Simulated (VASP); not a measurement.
Input:

```yaml
crystal:
  lattice:
    - [1.83241, -3.17383, 0.00000]
    - [1.83241, 3.17383, 0.00000]
    - [0.00000, 0.00000, 5.90433]
  atoms:
    - { symbol: Sn, position: [0.00000, 0.00000, 0.00000] }
    - { symbol: S, position: [0.33333, 0.66667, 0.24782] }
    - { symbol: S, position: [0.66667, 0.33333, 0.75218] }
```

Computed with r2SCAN+rVV10, VASP's PBE PAW potentials (set 64) (plane waves; VASP 6.6.1). Settings: 520 eV cut-off, 8×8×4 Γ-centred mesh, tetrahedra with Blöchl corrections, potentials Sn_d S.

The cores are frozen, which limits the accuracy of field gradients.

### Question
Give the principal components of the electric field gradient (V/Å²) and the asymmetry η at each nucleus.

### Answer

```json
[
 {"atom": "Sn1", "Vxx": "-6.9", "Vyy": "-6.9", "Vzz": "13.9", "η": "0.00"},
 {"atom": "S2", "Vxx": "23.9", "Vyy": "23.9", "Vzz": "-47.9", "η": "0.00"},
 {"atom": "S3", "Vxx": "23.9", "Vyy": "23.9", "Vzz": "-47.9", "η": "0.00"}
]
```

The compound is SnS2 in the 1T layered structure. It was relaxed first.
